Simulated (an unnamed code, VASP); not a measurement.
**Si2Ni in two plane-wave programs**

Wanted: the spread between two codes on one cell, functional and k mesh. The structure shown is the end of the unnamed-code relaxation below.

Program: the unnamed code. Level of theory: plane waves, with VASP 6.6.1 beside it; PBEsol. Results are calculated unless marked as measured.

### Step 1. Set-up

The structure is tetragonal, space group I4/mmm (No. 139). Conventional cell: a = 3.736 Å, b = 3.736 Å, c = 5.541 Å, α = 90.00°, β = 90.00°, γ = 90.00°. Nearest to Ni lie 8 Si at 2.33 Å. Nearest to Si lie 4 Ni at 2.33 Å. Farther neighbours are not listed.

Structure file:

```cif
data_structure
_symmetry_space_group_name_H-M 'I4/mmm'
_symmetry_Int_Tables_number 139
_cell_length_a 3.7357
_cell_length_b 3.7357
_cell_length_c 5.5409
_cell_angle_alpha 90.000
_cell_angle_beta 90.000
_cell_angle_gamma 90.000
_cell_volume 77.33
loop_
_atom_site_label
_atom_site_type_symbol
_atom_site_symmetry_multiplicity
_atom_site_Wyckoff_symbol
_atom_site_fract_x
_atom_site_fract_y
_atom_site_fract_z
_atom_site_occupancy
Ni1 Ni 2 a 0.00000 0.00000 0.00000 1
Si1 Si 4 d 0.50000 0.00000 0.25000 1
```

### Step 2. The unnamed code: relaxation, PBEsol

The unnamed code runs on its PAW soft_1 files.

This run makes the geometry at which the two programs are then compared.

Input file input.yaml:

```yaml
crystal:
  lattice:
    - [3.73567474, 0.0, 0.0]
    - [0.0, 3.73567474, 0.0]
    - [0.0, 0.0, 5.455549308]
  atoms:
    - { symbol: Ni, position: [0.0, 0.0, 0.0] }
    - { symbol: Ni, position: [0.5, 0.5, 0.5] }
    - { symbol: Si, position: [0.5, 0.0, 0.25] }
    - { symbol: Si, position: [0.5, 0.0, 0.75] }
    - { symbol: Si, position: [0.0, 0.5, 0.75] }
    - { symbol: Si, position: [0.0, 0.5, 0.25] }
kpoints:
  mp_grid: { grid: [11, 11, 8] }
scf:
  occupations: { method: fermi_dirac, width: 0.05 }
hamiltonian:
  xc: pbesol
  pseudopotentials: { kind: paw, paw: { folder: soft_1 }, xc_functional: pbe }
basis:
  ecutwfc: 600
output:
  forces: true
  stress: true
relax:
  f_tol: 0.005
  max_steps: 70
  cell: { stress_tol: 0.02, p_target: 0, fix: [a, b, alpha, beta, gamma] }
```

Launch:

```
$ dft run input.yaml --threads 4 --pin off --max-ram 10240MiB --backend cpu --events-out ev --progress --plain --runs-dir out
```

Numbers of over 12 decimals in the logs are rounded to 6 here.

The log of the run:

```text
Engine: dft, x86_64-unknown-linux-gnu
Pseudopotentials: kind: paw
Pseudopotential: Ni, paw, valence charge 18, recommended cutoff 420 eV (normal), soft_1/Ni.paw
Pseudopotential: Si, paw, valence charge 4, recommended cutoff 420 eV (normal), soft_1/Si.paw
Functional definition: PBEsol
  exchange = pbesol_x
  correlation = pbesol_c
Crystal: 6 atoms, lattice volume = 76.134 Å³
Basis set: ecut = 600 eV, 2541 PW (Γ), exchange–correlation on 60×60×90 points (8 copies of the dense FFT grid, shifted against one another)
Bands: 32, of which v1, the nominal top of the filled ones, is band 26 counted from 1 (25 counted from 0)
Symmetry: 32 space group operations
Space group: I4/mmm (ITA 139), of the structure as read, at distance tolerance 4.2e-5 Å
k-points: 105 of 968
Non-local potential: Ni, projectors of the file, l = 0: 3, l = 1: 2, l = 2: 3, l = 3: 1
Non-local potential: Si, projectors of the file, l = 0: 2, l = 1: 2, l = 2: 1
PAW form: soft (Blöchl's): semilocal exchange-correlation on the pseudo side does not see the compensation charge
PAW frozen core: Ni, regenerated for the run's functional, and the local potential with it (the file was generated under x = pbe(κ = 0.804, μ = 0.219515), c = pbe(β = 0.066725))
PAW frozen core: Si, regenerated for the run's functional, and the local potential with it (the file was generated under x = pbe(κ = 0.804, μ = 0.219515), c = pbe(β = 0.066725))
PAW one-centre angular grid: Ni, 590 points (default); XC on 64 Gauss nodes
PAW one-centre angular grid: Si, 110 points (default); XC on 64 Gauss nodes
Initial density: superposition of atomic densities (chi_scale 0.1, normalization cell, long waves kept (reshape's long-wave potential 0.00 eV rms))
Initial wavefunctions: pseudopotential atomic-orbital guess
Functional: x = pbesol(κ = 0.804, μ = 0.123457), c = pbesol(β = 0.046)
SCF iter   1: F=—  HF=-14100.293539 eV  |F-HF|=—  |Δ(HF+E_count)|=         —  Δρ=8.06e-2  dr2=6.81e0  ethr=3.10e-3  ⟨swp⟩=6.5  Hψ=16108  notcnv=0  defer=2
preconditioner: auto → Kerker (q_TF=auto, 2.560 Å⁻¹)  [metal: Δε(μ)=0.087 eV  Ē_g=8.251 eV  σ=0.050 eV  W_gap=0.41  n_scr=20 (ndim 8)  ℏωp=25.5 eV  f_vac=0.000  D(μ)=1.05/eV (n_scr^D=2)]
SCF iter   2: F=—  HF=-14099.309367 eV  |F-HF|=—  |Δ(HF+E_count)|=   9.84e-1  Δρ=3.90e-2  dr2=2.00e0  ethr=3.10e-3  ⟨swp⟩=2.5  Hψ=5839  notcnv=0  defer=71
SCF iter   3: F=—  HF=-14098.706498 eV  |F-HF|=—  |Δ(HF+E_count)|=   6.03e-1  Δρ=2.57e-2  dr2=5.07e-1  ethr=3.10e-3  ⟨swp⟩=2.4  Hψ=5809  notcnv=0  defer=71
SCF iter   4: F=—  HF=-14098.626780 eV  |F-HF|=—  |Δ(HF+E_count)|=   7.97e-2  Δρ=9.76e-3  dr2=5.37e-2  ethr=9.75e-4  ⟨swp⟩=2.8  Hψ=5735  notcnv=0  defer=48
SCF iter   5: F=—  HF=-14098.626877 eV  |F-HF|=—  |Δ(HF+E_count)|=   9.66e-5  Δρ=5.63e-3  dr2=2.04e-2  ethr=1.03e-4  ⟨swp⟩=2.3  Hψ=5401  notcnv=0  defer=41
SCF iter   6: F=—  HF=-14098.626391 eV  |F-HF|=—  |Δ(HF+E_count)|=   4.86e-4  Δρ=2.72e-3  dr2=4.89e-3  ethr=3.92e-5  ⟨swp⟩=1.0  Hψ=3319  notcnv=0  defer=41
SCF iter   7: F=—  HF=-14098.626042 eV  |F-HF|=—  |Δ(HF+E_count)|=   3.49e-4  Δρ=3.06e-4  dr2=7.90e-5  ethr=9.40e-6  ⟨swp⟩=1.2  Hψ=3495  notcnv=0  defer=41
SCF iter   8: F=—  HF=-14098.626187 eV  |F-HF|=—  |Δ(HF+E_count)|=   1.45e-4  Δρ=3.87e-5  dr2=1.18e-6  ethr=1.52e-7  ⟨swp⟩=2.1  Hψ=5573  notcnv=0  defer=41
SCF iter   9: F=-14098.626187 eV  HF=-14098.626187 eV  |F-HF|=4.67e-9  |Δ(HF+E_count)|=   9.79e-8  Δρ=5.84e-6  dr2=2.16e-8  ethr=1.92e-10  ⟨swp⟩=3.7  Hψ=15081  notcnv=0
SCF 1 converged in 9 iterations: F = -14098.626187 eV  dr2 = 2.16e-8
  greatest PAW one-centre occupation: 1.000 electrons in one spin orbital (limit 2), on the Ni atom at site 1 (counted from 0), in its partial waves of l = 1
relax step   1: F+E_penalty+E_count = -14098.62618699 eV  Δ(F+E_penalty+E_count) = +0.000e0 eV  max|allowed force component| = 2.313e-17 eV/Å  Δτ_max = 0.0000 Å  P = +4.611 GPa  Ω = 76.134 Å³  fix = [a, b, alpha, beta, gamma]  reactions: a +5.191, b +5.191 GPa  (9 SCF iters, dr2 threshold 1.00e-7 eV, accepted)
[...]
relax step   2: F+E_penalty+E_count = -14098.63512884 eV  Δ(F+E_penalty+E_count) = -8.942e-3 eV  max|allowed force component| = 2.059e-16 eV/Å  Δτ_max = 0.0000 Å  P = +3.353 GPa  Ω = 76.680 Å³  energy of the carried Pulay correction = -7.438e-5 eV  fix = [a, b, alpha, beta, gamma]  reactions: a +4.107, b +4.107 GPa  (6 SCF iters, dr2 threshold 6.00e-7 eV, accepted)
[...]
relax step   3: F+E_penalty+E_count = -14098.63873884 eV  Δ(F+E_penalty+E_count) = -3.610e-3 eV  max|allowed force component| = 4.192e-17 eV/Å  Δτ_max = 0.0000 Å  P = +1.963 GPa  Ω = 77.306 Å³  energy of the carried Pulay correction = -1.591e-4 eV  fix = [a, b, alpha, beta, gamma]  reactions: a +2.918, b +2.918 GPa  (6 SCF iters, dr2 threshold 6.00e-7 eV, accepted)
[...]
relax step   4: F+E_penalty+E_count = -14098.63873958 eV  Δ(F+E_penalty+E_count) = -7.370e-7 eV  max|allowed force component| = 5.782e-17 eV/Å  Δτ_max = 0.0000 Å  P = +1.923 GPa  Ω = 77.325 Å³  energy of the carried Pulay correction = -1.616e-4 eV  fix = [a, b, alpha, beta, gamma]  reactions: a +2.884, b +2.884 GPa  (6 SCF iters, dr2 threshold 7.23e-9 eV, accepted)
[...]
relax step   5: F+E_penalty+E_count = -14098.63890056 eV  Δ(F+E_penalty+E_count) = -1.610e-4 eV  max|allowed force component| = 2.660e-17 eV/Å  Δτ_max = 0.0000 Å  P = +1.922 GPa  Ω = 77.325 Å³  fix = [a, b, alpha, beta, gamma]  reactions: a +2.883, b +2.883 GPa  stress off target by 1.53e-3 GPa on what of the cell is left free  SCF on the basis re-selected at this cell (its energy is not comparable with the rows above)  (6 SCF iters)
basis re-selected at this cell: Δ(F+E_penalty+E_count) = -1.610e-4 eV, ΔP = -0.001 GPa vs the last step (what re-selecting the basis moved, of the pressure what is left beyond the Pulay correction that the steps carried, after the strain that the cell walked since its last selection, with what the two solves' SCF thresholds leave and, on support functions, any second-order correction that the steps lacked; it is no m [...]
SCF converged after 6 iterations
Free energy (F): -14098.638901 eV
Harris-Foulkes:  -14098.638901 eV  (|F-HF|=3.64e-12)
Internal energy: -14098.626625 eV  (E = F + TS)
E sigma→0 (E₀):  -14098.632763 eV
Entropy (-TS):   -0.012275 eV (-2.046 meV/atom)
Fermi energy:    13.495100 eV
--- Per-component energies (eV) ---
  E_band       = -680.834718
  E_kinetic    = 861.593767
  E_local      = -8355.716576  (includes V_loc(G=0)·N_el)
  E_nonlocal   = -149.521362
  E_hartree    = 4324.663353
  E_xc         = -457.735489
  E_vxc        = -495.045191  (∫ρ·V_xc dr)
  E_paw        = -5229.560567  (= ΣΔE_a)
  E_vpaw       = -1191.472516  (= ΣTr[D̂ρ^β])
  E_aug_tail   = 0.000562  (compensation charges beyond the density's cutoff)
  E_ewald      = -5092.871134
  E_core_change = 0.520821  (= ΣΔE_core)
  E_smearing   = -0.012275  (= −TS)
  E_closure    = -0.000000  (closes the sum)
  Σ components = -14098.638901   (vs F -14098.638901, Δ=0.00e0)
--- Forces (eV/Å), atoms counted from 1 ---
  atom   1  Ni    -0.00000000     0.00000000     0.00000000
  atom   2  Ni    -0.00000000    -0.00000000     0.00000000
  atom   3  Si     0.00000000    -0.00000000    -0.00000000
  atom   4  Si    -0.00000000     0.00000000     0.00000000
  atom   5  Si     0.00000000    -0.00000000    -0.00000000
  atom   6  Si    -0.00000000     0.00000000     0.00000000
  max |Σ_I F_I| component: 6.94e-18 eV/Å
--- Stress (GPa, compression-positive) ---
        2.882792       0.000000      -0.000000
        0.000000       2.882792      -0.000000
       -0.000000      -0.000000       0.001528
  P = ⅓ Tr σ = 1.9224 GPa (19.224 kbar)
--- Relaxed structure (4 steps of the walk, 4 accepted, 1 SCFs on fresh bases) ---
  F+E_penalty+E_count = -14098.63890056 eV   max|allowed force component| = 2.660e-17 eV/Å   (the final SCF, on the basis selected at the relaxed cell)
  cell:  # Å, volume = 77.3251 Å³
    - [3.73567474, 0, 0]
    - [0, 3.73567474, 0]
    - [0, 0, 5.540929]
  atoms:
    - { symbol: Ni, position: [0, 0, 0] }
    - { symbol: Ni, position: [0.5, 0.5, 0.5] }
    - { symbol: Si, position: [0.5, 0, 0.25] }
    - { symbol: Si, position: [0.5, 0, 0.75] }
    - { symbol: Si, position: [0, 0.5, 0.75] }
    - { symbol: Si, position: [0, 0.5, 0.25] }
```

Elapsed: 19 s, on 4 threads of Intel Xeon Platinum 8375C at 2.90GHz (Ice Lake), shared host; peak memory 0.73 GiB.

### Step 3. VASP: single point, PBEsol, pair 1

The same cell, functional, mesh and smearing now go to VASP, with its own data sets.

Lines of VASP's logs that name or quote its potential files are left out.

Input file INCAR:

```
SYSTEM = Si2Ni
PREC = Accurate
ENCUT = 600
EDIFF = 1E-06
NELM = 120
ISMEAR = -1
SIGMA = 0.05
LREAL = .FALSE.
ALGO = Normal
GGA = PS
NBANDS = 24
LASPH = .TRUE.
LORBIT = 11
LWAVE = .FALSE.
LCHARG = .FALSE.
ISIF = 2
GGA_COMPAT = .FALSE.
KPAR = 2
```

Input file POSCAR:

```
Si2Ni
1.0
    3.7356747400      0.0000000000      0.0000000000
    0.0000000000      3.7356747400      0.0000000000
    0.0000000000      0.0000000000      5.5409293776
Ni Si
2 4
Direct
    0.0000000000      0.0000000000      0.0000000000
    0.5000000000      0.5000000000      0.5000000000
    0.5000000000      0.0000000000      0.2500000000
    0.5000000000      0.0000000000      0.7500000000
    0.0000000000      0.5000000000      0.7500000000
    0.0000000000      0.5000000000      0.2500000000
```

Input file KPOINTS:

```
Automatic mesh
0
Gamma
11 11 8
0 0 0
```

PAW data sets: Ni and Si (PBE family, release 64).

Launch:

```
$ mpirun -np 2 vasp_std
```

The log of the run:

```text
[banner, memory and clock lines left out]
running    2 mpi-ranks, on    1 nodes
 distrk:  each k-point on    1 cores,    2 groups
 distr:  one band on    1 cores,    1 groups

 POSCAR found type information on POSCAR NiSi
 POSCAR found :  2 types and       6 ions
|                                                                             |
|               ----> ADVICE to this user running VASP <----                  |
|                                                                             |
|     You enforced a specific xc type in the INCAR file but a different       |
|     [... a line on the potential file left out ...]
|     I HOPE YOU KNOW WHAT YOU ARE DOING!                                     |
|                                                                             |

 LDA part: xc-table for (Slater+PW92), standard interpolation
 POSCAR, INCAR and KPOINTS ok, starting setup
 FFT: planning ... GRIDC
 FFT: planning ... GRID_SOFT
 FFT: planning ... GRID
 WAVECAR not read
 entering main loop
       N       E                     dE             d eps       ncg     rms          rms(c)
DAV:   1     0.205971359467E+03    0.20597E+03   -0.17038E+04  5040   0.175E+03
DAV:   2    -0.263210074610E+02   -0.23229E+03   -0.22344E+03  5072   0.338E+02
DAV:   3    -0.420850462119E+02   -0.15764E+02   -0.15280E+02  6568   0.991E+01
DAV:   4    -0.425247382251E+02   -0.43969E+00   -0.43785E+00  5960   0.159E+01
DAV:   5    -0.425401237964E+02   -0.15386E-01   -0.15379E-01  6896   0.297E+00    0.246E+01
DAV:   6    -0.518172567863E+02   -0.92771E+01   -0.13871E+02  6256   0.209E+02    0.359E+01
DAV:   7    -0.382396476777E+02    0.13578E+02   -0.35525E+01  5944   0.126E+02    0.756E+00
DAV:   8    -0.380879242384E+02    0.15172E+00   -0.86437E+00  7632   0.379E+01    0.451E+00
DAV:   9    -0.379454246015E+02    0.14250E+00   -0.94512E-01  7136   0.148E+01    0.987E-01
DAV:  10    -0.379431982366E+02    0.22264E-02   -0.18837E-02  7256   0.168E+00    0.557E-01
DAV:  11    -0.379409205175E+02    0.22777E-02   -0.43129E-03  6168   0.378E-01    0.112E-01
DAV:  12    -0.379409823428E+02   -0.61825E-04   -0.40978E-04  6928   0.285E-01    0.862E-02
DAV:  13    -0.379409489263E+02    0.33416E-04   -0.25699E-04  7096   0.303E-01    0.202E-02
DAV:  14    -0.379409486403E+02    0.28605E-06   -0.22417E-05  7208   0.687E-02    0.336E-03
DAV:  15    -0.379409487201E+02   -0.79780E-07   -0.53023E-07  3776   0.617E-03
   1 F= -.37940949E+02 E0= -.37934717E+02  d E =-.124638E-01
```

Hardware: 2 MPI ranks of Intel Xeon Platinum 8488C (Sapphire Rapids), shared host.

Parts of OUTCAR (step 3):

```text
ion  position               nearest neighbor table
   1  0.000  0.000  0.000-   3 2.33   4 2.33   5 2.33   6 2.33   5 2.33   6 2.33   3 2.33   4 2.33

  LATTYP: Found a simple tetragonal cell.
 ALAT       =     3.7356747400
 C/A-ratio  =     1.4832472748

 Subroutine GETGRP returns: Found 16 space group operations
 (whereof 16 operations were pure point group operations)

The static configuration has the point symmetry D_4h.

 Found    105 irreducible k-points:

   k-points           NKPTS =    105   k-points in BZ     NKDIM =    105   number of bands    NBANDS=     24

   dimension x,y,z NGX =    30 NGY =   30 NGZ =   48
   dimension x,y,z NGXF=    60 NGYF=   60 NGZF=   96

   ENCUT  =  600.0 eV  44.10 Ry    6.64 a.u.   7.46  7.46 11.07*2*pi/ulx,y,z

   NELECT =      36.0000    total number of electrons

 k-points in reciprocal lattice and weights: Automatic mesh
   0.00000000  0.00000000  0.00000000       0.001
   0.09090909  0.00000000  0.00000000       0.004
   0.18181818  0.00000000  0.00000000       0.004
   0.27272727  0.00000000  0.00000000       0.004
   0.36363636  0.00000000  0.00000000       0.004
   0.45454545  0.00000000  0.00000000       0.004
   0.09090909  0.09090909  0.00000000       0.004
   0.18181818  0.09090909  0.00000000       0.008
   0.27272727  0.09090909  0.00000000       0.008
[...]
0.45454545  0.36363636  0.50000000       0.008
   0.45454545  0.45454545  0.50000000       0.004

 average (electrostatic) potential at core
       1 -81.9069       2 -81.9069       3 -79.3420       4 -79.3420       5 -79.3420
       6 -79.3420

 E-fermi :  10.6824

 k-point     1 :       0.0000    0.0000    0.0000
  band No.  band energies     occupation
    ...
     13       7.0127      2.00000
     14       7.1093      2.00000
     15       7.4732      2.00000
     16      10.5088      1.93973
     17      10.5957      1.69989
     18      12.1520      0.00000
     19      12.2160      0.00000
     20      12.2160      0.00000
     21      12.5105      0.00000
     22      12.8279      0.00000
    ...

 k-point     2 :       0.0909    0.0000    0.0000
  band No.  band energies     occupation
    ...
     13       7.0765      2.00000
     14       7.3210      2.00000
     15       7.5469      2.00000
     16      10.3985      1.99318
     17      10.6793      1.03094
     18      11.5493      0.00000
     19      11.6352      0.00000
     20      12.2424      0.00000
     21      12.4511      0.00000
     22      13.0532      0.00000
    ...

 k-point     3 :       0.1818    0.0000    0.0000
  band No.  band energies     occupation
    ...
     13       6.9971      2.00000
     14       7.5813      2.00000
     15       7.7668      2.00000
     16       9.6740      2.00000
     17      10.2931      1.99917
     18      10.9643      0.00709
     19      11.7067      0.00000
     20      12.3255      0.00000
     21      12.7408      0.00000
     22      13.4437      0.00000
    ...

  Total        1.4169970      1.4169970      0.0640586      0.0000000      0.0000000      0.0000000
  in kB       29.3601859     29.3601859      1.3272955      0.0000000      0.0000000      0.0000000
  external PRESSURE =      20.0158891 kB  Pullay stress =       0.0000000 kB

  energy-cutoff  :      600.00
  volume of cell :       77.33
      direct lattice vectors                 reciprocal lattice vectors
     3.735674740  0.000000000  0.000000000     0.267689258  0.000000000  0.000000000
     0.000000000  3.735674740  0.000000000     0.000000000  0.267689258  0.000000000
     0.000000000  0.000000000  5.540929378     0.000000000  0.000000000  0.180475139

 POSITION                                       TOTAL-FORCE (eV/Angst)
 -----------------------------------------------------------------------------------
      0.00000      0.00000      0.00000         0.000000     -0.000000      0.000000
      1.86784      1.86784      2.77046        -0.000000      0.000000     -0.000000
      1.86784      0.00000      1.38523         0.000000     -0.000000      0.000000
      1.86784      0.00000      4.15570         0.000000     -0.000000      0.000000
      0.00000      1.86784      4.15570         0.000000     -0.000000      0.000000
      0.00000      1.86784      1.38523         0.000000     -0.000000     -0.000000
 -----------------------------------------------------------------------------------
    total drift:                                0.000000      0.000000      0.000000

  FREE ENERGIE OF THE ION-ELECTRON SYSTEM (eV)
  ---------------------------------------------------
  free  energy   TOTEN  =       -37.9409487201 eV

  energy  without entropy=      -37.9284849139  energy(sigma->0) =      -37.93471682

 total charge
# of ion       s       p       d       tot
------------------------------------------
    1        0.574   0.835   8.469   9.878
    2        0.574   0.835   8.469   9.878
    3        0.736   0.860   0.000   1.596
    4        0.736   0.860   0.000   1.596
    5        0.736   0.860   0.000   1.596
    6        0.736   0.860   0.000   1.596
--------------------------------------------------
tot          4.092   5.110  16.937  26.139

[... 3 further parts left out ...]
```

The run ends at a pressure of 2.00 GPa.

### Step 4. Comparison

Known differences besides the potentials themselves: the data sets hold 52 valence electrons in the unnamed code (on its PAW soft_1 files) and 36 in VASP; the unnamed code makes its cores anew for this functional, VASP keeps those of its PBE data sets; the unnamed code's pressure holds a Pulay correction, VASP's none. Total energies have different zeros and are not compared.

Compared:

```
      quantity  unnamed  VASP  difference
pressure (GPa)    1.92  2.00       -0.08
```

### Step 5. The unnamed code: relaxation, PBEsol

This run makes the geometry at which the two programs are then compared. The cell compared in this pair holds 78.63 Å³, against 77.33 Å³ for the pair before.

The structure compared here is the end of the unnamed-code relaxation.

Edit input.yaml of step 2 so:

```diff
@@ -2,5 +2,5 @@
   lattice:
-    - [3.73567474, 0.0, 0.0]
-    - [0.0, 3.73567474, 0.0]
-    - [0.0, 0.0, 5.455549308]
+    - [3.85003213, 0.0, 0.0]
+    - [0.0, 3.85003213, 0.0]
+    - [0.0, 0.0, 5.358513846]
   atoms:
```

Launch:

```
$ dft run input.yaml --threads 4 --pin off --max-ram 10240MiB --backend cpu --events-out ev --progress --plain --runs-dir out
```

The log of the run:

```text
[...]
Crystal: 6 atoms, lattice volume = 79.428 Å³
Basis set: ecut = 600 eV, 2669 PW (Γ), exchange–correlation on 64×64×90 points (8 copies of the dense FFT grid, shifted against one another)
Bands: 32, of which v1, the nominal top of the filled ones, is band 26 counted from 1 (25 counted from 0)
Symmetry: 32 space group operations
[...]
k-points: 105 of 968
[...]
cell:  # Å, volume = 78.6267 Å³
    - [3.85003213, 0, 0.0]
    - [0, 3.85003213, 0.0]
    - [0.0, 0.0, 5.304459]
  atoms:
    - { symbol: Ni, position: [0, 0, 0] }
    - { symbol: Ni, position: [0.5, 0.5, 0.500000] }
    - { symbol: Si, position: [0.5, 0, 0.250000] }
    - { symbol: Si, position: [0.5, 0, 0.75] }
    - { symbol: Si, position: [0, 0.5, 0.75] }
    - { symbol: Si, position: [0, 0.5, 0.250000] }
[key lines of the parts left out:]
SCF converged after 9 iterations
Free energy (F): -14098.658462 eV
Fermi energy:    13.181692 eV
P = ⅓ Tr σ = -0.7628 GPa (-7.628 kbar)
```

Wall time 22 s (4 threads of Intel Xeon Platinum 8375C at 2.90GHz (Ice Lake), shared host); peak memory 0.75 GiB.

(Continued in part 2 of 2.)

[Lines on the potential files, build, host, timing and source positions are cut from VASP's logs without a mark.]

[Logs are printed without paths, hosts, clocks, repeated set-up lines and the standing remarks that a program may print on its own settings, such as how far it seeks lower states.]

[Hosts, paths, dates, database ids (printed as entryN), source tags and the programs' standing remarks are cut or masked in the printed files.]

[VASP runs that did not converge can be left out without a line of their own.]
